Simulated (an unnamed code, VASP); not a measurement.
# GaAs: VASP beside the unnamed code

Wanted: the spread between two codes on one cell, functional and k mesh. The cell is generated by rule, not measured, and may not be a known phase. The structure shown is the end of the unnamed-code relaxation below.

Calculated with the unnamed code; plane waves, with VASP 6.6.1 beside it; PBE.

## 1. Set-up

The structure is trigonal, space group R3m (No. 160). The conventional cell has a = 4.066 Å, b = 4.066 Å, c = 9.934 Å, α = 90.00°, β = 90.00°, γ = 120.00°. Nearest to Ga lie 4 As at 2.49 Å. As has 4 Ga at 2.49 Å nearest. Farther neighbours are not listed.

## 2. The unnamed code: relaxation, PBE

The unnamed code runs on its default PAW (the set named soft_2) files.

This run makes the geometry at which the two programs are then compared.

File input.yaml:

```yaml
crystal:
  lattice:
    - [4.066, 0.0, 0.0]
    - [-2.033, 3.5212592918, 0.0]
    - [0.0, 0.0, 9.9590589381]
  atoms:
    - { symbol: Ga, position: [0.0, 0.0, 0.0] }
    - { symbol: As, position: [0.0, 0.0, 0.25] }
    - { symbol: Ga, position: [0.3333333333, 0.6666666667, 0.3333333333] }
    - { symbol: As, position: [0.3333333333, 0.6666666667, 0.5833333333] }
    - { symbol: Ga, position: [0.6666666667, 0.3333333333, 0.6666666667] }
    - { symbol: As, position: [0.6666666667, 0.3333333333, 0.9166666667] }
kpoints:
  mp_grid: { grid: [6, 6, 4] }
scf:
  occupations: { method: fixed }
  max_iter: 120
hamiltonian:
  xc: pbe
output: {}
relax:
  f_tol: 0.01
  max_steps: 40
  cell: { fix: [a, b, angles] }
```

Started as:

```console
> dft run input.yaml --threads 4 --pin off --max-ram 10240MiB --backend cpu --events-out ev --progress --plain --runs-dir out
```

Numbers of over 12 decimals in the logs are rounded to 6 here.

What it wrote:

```text
Engine: dft, aarch64-unknown-linux-gnu
Pseudopotentials: kind: paw
Pseudopotential: Ga, paw, valence charge 13, recommended cutoff 420 eV (normal), Ga.paw
Pseudopotential: As, paw, valence charge 15, recommended cutoff 420 eV (normal), As.paw
Functional definition: PBE
  parameter kappa = 0.804
  parameter beta = 0.066725
  exchange = pbe_x(kappa = kappa, mu = beta*pi^2/3)
  correlation = pbe_c(beta = beta)
Crystal: 6 atoms, lattice volume = 142.588 Å³
Basis set: ecut = 420 eV, 2793 PW (Γ), exchange–correlation on 60×60×144 points (8 copies of the dense FFT grid, shifted against one another)
Bands: 51, of which v1, the nominal top of the filled ones, is band 42 counted from 1 (41 counted from 0)
Symmetry: 18 space group operations
Space group: R3m (ITA 160), of the structure as read, at distance tolerance 5.2e-5 Å
k-points: 24 of 144 (time reversal used)
Non-local potential: Ga, projectors of the file, l = 0: 2, l = 1: 2, l = 2: 3, l = 3: 1
Non-local potential: As, projectors of the file, l = 0: 2, l = 1: 2, l = 2: 3, l = 3: 1
PAW form: soft (Blöchl's): semilocal exchange-correlation on the pseudo side does not see the compensation charge
PAW one-centre angular grid: Ga, 590 points (default); XC on 64 Gauss nodes
PAW one-centre angular grid: As, 590 points (default); XC on 64 Gauss nodes
Initial density: superposition of atomic densities (neutral atoms: chi_scale 0, normalization atom), corrected by the library's trained network
Initial wavefunctions: pseudopotential atomic-orbital guess
Functional: x = pbe(κ = 0.804, μ = 0.219515), c = pbe(β = 0.066725)
SCF iter   1: F=—  HF=-25919.549155 eV  |F-HF|=—  |Δ(HF+E_count)|=         —  Δρ=1.73e-3  dr2=7.34e-3  ethr=1.77e-3  ⟨swp⟩=4.9  Hψ=3727  notcnv=0  defer=151
preconditioner: auto → Resta (q_TF=auto, 2.498 Å⁻¹)  ε∞=3.5  [insulator: Δε(μ)=0.133 eV  Ē_g=14.474 eV  n_scr=36 (ndim 8)  ℏωp=22.9 eV  f_vac=0.104  ε∞_Penn≈3.5]
SCF iter   2: F=—  HF=-25919.545122 eV  |F-HF|=—  |Δ(HF+E_count)|=   4.03e-3  Δρ=9.69e-4  dr2=1.99e-3  ethr=8.74e-6  ⟨swp⟩=2.0  Hψ=2119  notcnv=0  defer=161
SCF iter   3: F=—  HF=-25919.544910 eV  |F-HF|=—  |Δ(HF+E_count)|=   2.11e-4  Δρ=4.64e-4  dr2=4.80e-4  ethr=2.37e-6  ⟨swp⟩=2.0  Hψ=1843  notcnv=0  defer=137
automatic band count: iteration 3 solves 50 bands in place of 51: the levels show a gap, and the empty bands left out lie too high to hold charge; the band table lists the bands solved (type scf.n_extra_bands for more)
SCF iter   4: F=—  HF=-25919.544909 eV  |F-HF|=—  |Δ(HF+E_count)|=   1.18e-6  Δρ=1.87e-4  dr2=7.03e-5  ethr=5.71e-7  ⟨swp⟩=2.0  Hψ=1816  notcnv=0  defer=132
SCF iter   5: F=—  HF=-25919.544963 eV  |F-HF|=—  |Δ(HF+E_count)|=   5.35e-5  Δρ=5.70e-5  dr2=5.22e-6  ethr=8.37e-8  ⟨swp⟩=2.0  Hψ=1788  notcnv=0  defer=60
SCF iter   6: F=—  HF=-25919.544969 eV  |F-HF|=—  |Δ(HF+E_count)|=   5.74e-6  Δρ=1.42e-5  dr2=2.19e-7  ethr=6.22e-9  ⟨swp⟩=2.8  Hψ=2100  notcnv=0  defer=63
SCF iter   7: F=-25919.544969 eV  HF=-25919.544969 eV  |F-HF|=2.40e-8  |Δ(HF+E_count)|=   3.02e-7  Δρ=4.74e-6  dr2=2.81e-8  ethr=1.19e-10  ⟨swp⟩=4.0  Hψ=4320  notcnv=0
SCF 1 converged in 7 iterations: F = -25919.544969 eV  dr2 = 2.81e-8
  greatest PAW one-centre occupation: 0.999 electrons in one spin orbital (limit 2), on the As atom at site 5 (counted from 0), in its partial waves of l = 2
relax step   1: F+E_penalty+E_count = -25919.54496884 eV  Δ(F+E_penalty+E_count) = +0.000e0 eV  max|allowed force component| = 6.231e-3 eV/Å  Δτ_max = 0.0000 Å  P = -0.166 GPa  Ω = 142.588 Å³  fix = [a, b, alpha, beta, gamma]  reactions: a -0.115, b -0.115 GPa  (7 SCF iters, dr2 threshold 1.00e-7 eV, accepted)
[...]
relax step   2: F+E_penalty+E_count = -25919.54531822 eV  Δ(F+E_penalty+E_count) = -3.494e-4 eV  max|allowed force component| = 8.083e-3 eV/Å  Δτ_max = 0.0019 Å  P = -0.010 GPa  Ω = 142.224 Å³  energy of the carried Pulay correction = +7.311e-5 eV  fix = [a, b, alpha, beta, gamma]  reactions: a -0.024, b -0.024 GPa  (4 SCF iters, dr2 threshold 1.82e-7 eV, accepted)
[...]
relax step   3: F+E_penalty+E_count = -25919.54523816 eV  Δ(F+E_penalty+E_count) = +8.007e-5 eV  max|allowed force component| = 8.067e-3 eV/Å  Δτ_max = 0.0000 Å  P = -0.010 GPa  Ω = 142.224 Å³  fix = [a, b, alpha, beta, gamma]  reactions: a -0.024, b -0.024 GPa  stress off target by 1.78e-2 GPa on what of the cell is left free  SCF on the basis re-selected at this cell (its energy is not comparable with the rows above)  (6 SCF iters)
basis re-selected at this cell: Δ(F+E_penalty+E_count) = +8.007e-5 eV, ΔP = -0.000 GPa vs the last step (what re-selecting the basis moved, of the pressure what is left beyond the Pulay correction that the steps carried, after the strain that the cell walked since its last selection, with what the two solves' SCF thresholds leave and, on support functions, any second-order correction that the steps lacked; it is no m [...]
SCF converged after 6 iterations
Free energy (F): -25919.545238 eV
Harris-Foulkes:  -25919.545238 eV  (|F-HF|=7.28e-12)
Internal energy: -25919.545238 eV  (E = F + TS)
E sigma→0 (E₀):  -25919.545238 eV
Fermi energy:    7.563297 eV
--- Per-component energies (eV) ---
  E_band       = -981.859360
  E_kinetic    = 654.649403
  E_local      = -11956.110027  (includes V_loc(G=0)·N_el)
  E_nonlocal   = -737.153138
  E_hartree    = 6003.298295
  E_xc         = -443.451988
  E_vxc        = -409.839303  (∫ρ·V_xc dr)
  E_paw        = -11473.499518  (= ΣΔE_a)
  E_vpaw       = -540.002335  (= ΣTr[D̂ρ^β])
  E_aug_tail   = -0.000325  (compensation charges beyond the density's cutoff)
  E_ewald      = -7967.277939
  E_smearing   = -0.000000  (= −TS)
  E_closure    = 0.000000  (closes the sum)
  Σ components = -25919.545238   (vs F -25919.545238, Δ=0.00e0)
--- Forces (eV/Å), atoms counted from 1 ---
  atom   1  Ga     0.00000000    -0.00000000     0.00806700
  atom   2  As    -0.00000000     0.00000000    -0.00806669
  atom   3  Ga    -0.00000000    -0.00000000     0.00806700
  atom   4  As    -0.00000000     0.00000000    -0.00806669
  atom   5  Ga    -0.00000000    -0.00000000     0.00806700
  atom   6  As     0.00000000     0.00000000    -0.00806669
  max |Σ_I F_I| component: 9.51e-7 eV/Å
--- Stress (GPa, compression-positive) ---
       -0.024325       0.000000       0.000000
        0.000000      -0.024325      -0.000000
        0.000000      -0.000000       0.017840
  P = ⅓ Tr σ = -0.0103 GPa (-0.103 kbar)
--- Relaxed structure (2 steps of the walk, 2 accepted, 1 SCFs on fresh bases) ---
  F+E_penalty+E_count = -25919.54523816 eV   max|allowed force component| = 8.067e-3 eV/Å   (the final SCF, on the basis selected at the relaxed cell)
  cell:  # Å, volume = 142.2238 Å³
    - [4.066000, 0, 0]
    - [-2.033000, 3.521259, 0]
    - [0, 0, 9.933608]
  atoms:
    - { symbol: Ga, position: [0, 0, -0.000192564] }
    - { symbol: As, position: [0, 0, 0.250193] }
    - { symbol: Ga, position: [0.333333, 0.666667, 0.333141] }
    - { symbol: As, position: [0.333333, 0.666667, 0.583526] }
    - { symbol: Ga, position: [0.666667, 0.333333, 0.666474] }
    - { symbol: As, position: [0.666667, 0.333333, 0.916859] }
```

The job ended after 7.3 s (4 threads of Arm Neoverse V2, shared host; peak memory 0.51 GiB).

Reading the cycles: dr2 is the Hartree energy of the density residual (eV), the measure of convergence; HF is the Harris–Foulkes estimate of the energy, which meets the free energy F at convergence.

## 3. VASP: single point, PBE

The same cell, functional and mesh now go to VASP, with its own data sets.

Lines of VASP's logs that name or quote its potential files are left out.

File INCAR:

```
SYSTEM = GaAs
PREC = Accurate
ENCUT = 500
EDIFF = 1E-06
NELM = 120
ISMEAR = 0
SIGMA = 0.01
LREAL = .FALSE.
ALGO = Normal
GGA = PE
NBANDS = 33
LORBIT = 11
LWAVE = .FALSE.
LCHARG = .FALSE.
ISIF = 2
LASPH = .TRUE.
GGA_COMPAT = .FALSE.
EFERMI = MIDGAP
KPAR = 2
```

File POSCAR:

```
GaAs
1.0
    4.0660000000      0.0000000000      0.0000000000
   -2.0330000000      3.5212592918      0.0000000000
    0.0000000000      0.0000000000      9.9336076777
Ga As
3 3
Direct
    1.0000000000      1.0000000000      0.9998074357
    0.3333333333      0.6666666667      0.3331407690
    0.6666666667      0.3333333333      0.6664741024
    1.0000000000      1.0000000000      0.2501925643
    0.3333333333      0.6666666667      0.5835258976
    0.6666666667      0.3333333333      0.9168592310
```

File KPOINTS:

```
Automatic mesh
0
Gamma
6 6 4
0 0 0
```

The projector-augmented-wave data sets are Ga_d and As (PBE family, release 64).

Started as:

```console
> mpirun -np 2 vasp_std
```

What it wrote:

```text
[banner, memory and clock lines left out]
running    2 mpi-ranks, on    1 nodes
 distrk:  each k-point on    1 cores,    2 groups
 distr:  one band on    1 cores,    1 groups

 POSCAR found type information on POSCAR GaAs
 POSCAR found :  2 types and       6 ions
 LDA part: xc-table for (Slater+PW92), standard interpolation
 POSCAR, INCAR and KPOINTS ok, starting setup
 FFT: planning ... GRIDC
 FFT: planning ... GRID_SOFT
 FFT: planning ... GRID
 WAVECAR not read
 entering main loop
       N       E                     dE             d eps       ncg     rms          rms(c)
DAV:   1     0.402209102463E+03    0.40221E+03   -0.24997E+04  1633   0.223E+03
DAV:   2     0.313050111838E+02   -0.37090E+03   -0.36261E+03  1672   0.516E+02
DAV:   3    -0.227512689344E+02   -0.54056E+02   -0.52862E+02  1882   0.151E+02
DAV:   4    -0.251797710569E+02   -0.24285E+01   -0.24168E+01  1894   0.332E+01
DAV:   5    -0.252445764904E+02   -0.64805E-01   -0.64720E-01  1962   0.508E+00    0.481E+00
DAV:   6    -0.248344563138E+02    0.41012E+00   -0.85377E-01  2172   0.109E+01    0.276E+00
DAV:   7    -0.247886919930E+02    0.45764E-01   -0.42869E-01  1940   0.304E+00    0.869E-01
DAV:   8    -0.247909432966E+02   -0.22513E-02   -0.76418E-02  1983   0.313E+00    0.179E-01
DAV:   9    -0.247913062114E+02   -0.36291E-03   -0.10425E-02  1950   0.152E+00    0.749E-02
DAV:  10    -0.247914818269E+02   -0.17562E-03   -0.12630E-03  1914   0.295E-01    0.394E-02
DAV:  11    -0.247917418302E+02   -0.26000E-03   -0.55625E-04  1996   0.119E-01    0.122E-02
DAV:  12    -0.247917384688E+02    0.33614E-05   -0.32326E-05  1976   0.475E-02    0.763E-03
DAV:  13    -0.247917384986E+02   -0.29777E-07   -0.81387E-06  1692   0.109E-02
   1 F= -.24791738E+02 E0= -.24791738E+02  d E =-.302478E-27
```

OUTCAR, selected parts (step 3):

```text
ion  position               nearest neighbor table
   1  0.000  0.000  1.000-   4 2.49   6 2.49   6 2.49   6 2.49
   2  0.333  0.667  0.333-   5 2.49   4 2.49   4 2.49   4 2.49
   3  0.667  0.333  0.666-   6 2.49   5 2.49   5 2.49   5 2.49
   4  0.000  0.000  0.250-   1 2.49   2 2.49   2 2.49   2 2.49
   5  0.333  0.667  0.584-   2 2.49   3 2.49   3 2.49   3 2.49
   6  0.667  0.333  0.917-   3 2.49   1 2.49   1 2.49   1 2.49

  LATTYP: Found a hexagonal cell.
 ALAT       =     4.0660000000
 C/A-ratio  =     2.4430909193

 Subroutine GETGRP returns: Found  6 space group operations
 (whereof  6 operations were pure point group operations)

The static configuration has the point symmetry C_3v.

 Found     24 irreducible k-points:

   k-points           NKPTS =     24   k-points in BZ     NKDIM =     24   number of bands    NBANDS=     33

   dimension x,y,z NGX =    30 NGY =   30 NGZ =   72
   dimension x,y,z NGXF=    60 NGYF=   60 NGZF=  144

   ENCUT  =  500.0 eV  36.75 Ry    6.06 a.u.   7.41  7.41 18.11*2*pi/ulx,y,z

   NELECT =      54.0000    total number of electrons

 k-points in reciprocal lattice and weights: Automatic mesh
   0.00000000  0.00000000  0.00000000       0.007
   0.16666667  0.00000000  0.00000000       0.042
   0.33333333  0.00000000  0.00000000       0.042
   0.50000000 -0.00000000  0.00000000       0.021
   0.16666667  0.16666667  0.00000000       0.042
   0.33333333  0.16666667  0.00000000       0.083
   0.33333333  0.33333333  0.00000000       0.014
   0.00000000  0.00000000  0.25000000       0.014
   0.16666667  0.00000000  0.25000000       0.042
[...]
0.33333333  0.16666667  0.50000000       0.083
   0.33333333  0.33333333  0.50000000       0.014

 average (electrostatic) potential at core
       1 -66.7751       2 -66.7751       3 -66.7751       4 -50.7216       5 -50.7216
       6 -50.7216

 E-fermi :   3.5842

 k-point     1 :       0.0000    0.0000    0.0000
  band No.  band energies     occupation
    ...
     23       2.6158      2.00000
     24       2.6158      2.00000
     25       3.4870      2.00000
     26       3.4870      2.00000
     27       3.5108      2.00000
     28       3.6576      0.00000
     29       4.5441      0.00000
     30       4.5441      0.00000
     31       7.2008      0.00000
     32       7.2008      0.00000
    ...

 k-point     2 :       0.1667    0.0000    0.0000
  band No.  band energies     occupation
    ...
     23       1.4422      2.00000
     24       1.9367      2.00000
     25       2.5709      2.00000
     26       2.9820      2.00000
     27       3.1127      2.00000
     28       5.2199      0.00000
     29       5.8103      0.00000
     30       5.8771      0.00000
     31       7.1582      0.00000
     32       7.5371      0.00000
    ...

 k-point     3 :       0.3333    0.0000    0.0000
  band No.  band energies     occupation
    ...
     23       0.8309      2.00000
     24       1.2385      2.00000
     25       2.1082      2.00000
     26       2.1263      2.00000
     27       2.2682      2.00000
     28       5.2952      0.00000
     29       5.5752      0.00000
     30       5.9698      0.00000
     31       6.2001      0.00000
     32       7.5186      0.00000
    ...

  Total        0.1107933      0.1107933      0.1405047     -0.0000000      0.0000000      0.0000000
  in kB        1.2481066      1.2481066      1.5828107     -0.0000000      0.0000000      0.0000000
  external PRESSURE =       1.3596746 kB  Pullay stress =       0.0000000 kB

  energy-cutoff  :      500.00
  volume of cell :      142.22
      direct lattice vectors                 reciprocal lattice vectors
     4.066000000  0.000000000  0.000000000     0.245941958  0.141994655  0.000000000
    -2.033000000  3.521259292  0.000000000     0.000000000  0.283989311  0.000000000
     0.000000000  0.000000000  9.933607678     0.000000000  0.000000000  0.100668361

 POSITION                                       TOTAL-FORCE (eV/Angst)
 -----------------------------------------------------------------------------------
      0.00000      0.00000      9.93169        -0.000000     -0.000000      0.008266
     -0.00000      2.34751      3.30929         0.000000     -0.000000      0.008266
      2.03300      1.17375      6.62049        -0.000000     -0.000000      0.008266
      0.00000      0.00000      2.48531        -0.000000      0.000000     -0.008266
     -0.00000      2.34751      5.79652         0.000000      0.000000     -0.008266
      2.03300      1.17375      9.10772         0.000000      0.000000     -0.008266
 -----------------------------------------------------------------------------------
    total drift:                               -0.000003     -0.000001      0.000219

  FREE ENERGIE OF THE ION-ELECTRON SYSTEM (eV)
  ---------------------------------------------------
  free  energy   TOTEN  =       -24.7917384986 eV

  energy  without entropy=      -24.7917384986  energy(sigma->0) =      -24.79173850

 total charge
# of ion       s       p       d       tot
------------------------------------------
    1        0.881   0.756   9.986  11.623
    2        0.881   0.756   9.986  11.623
    3        0.881   0.756   9.986  11.623
    4        1.212   1.566   0.028   2.806
    5        1.212   1.566   0.028   2.806
    6        1.212   1.566   0.028   2.806
--------------------------------------------------
tot          6.280   6.966  30.042  43.288

[... 3 further parts left out ...]
```

The run ends at a pressure of 0.14 GPa, with forces up to 0.0083 eV/Å.

## 4. Differences

Known differences besides the potentials themselves: fixed occupations in the unnamed code, narrow Gaussian smearing in VASP; the data sets hold 84 valence electrons in the unnamed code (on its default PAW (the set named soft_2) files) and 54 in VASP; the cutoff is 420 eV in the unnamed code and 500 eV in VASP; the unnamed code's pressure holds a Pulay correction, VASP's none. Total energies have different zeros and are not compared.

Compared:

| quantity | unnamed code | VASP | difference |
| --- | --- | --- | --- |
| pressure (GPa) | -0.01 | 0.14 | -0.15 |
| gap on the k mesh (eV) | 0.144 | 0.147 | -0.002 |

A gap on the mesh is an upper bound, since the band edges may lie between its points.

## 5. Results

```json
{
 "difference in gap on the k mesh (single point, PBE)": "-0.0024 eV"
}
```

In words: The difference in gap on the k mesh is -0.0024 eV (single point, PBE), within the 0.08 eV picked in this series as the mark of a large difference. The data sets hold unlike numbers of valence electrons (84 in the unnamed code and 54 in VASP), so part of the differences may come from the potentials. Such differences can come from data sets, numerical settings and the points named under the comparisons, not from the functional's error against experiment.

[Lines on the potential files, build, host, timing and source positions are cut from VASP's logs without a mark.]

[Logs are printed without paths, hosts, clocks, repeated set-up lines and the standing remarks that a program may print on its own settings, such as how far it seeks lower states.]

[Hosts, paths, dates, database ids (printed as entryN), source tags and the programs' standing remarks are cut or masked in the printed files.]

[VASP runs that did not converge can be left out without a line of their own.]
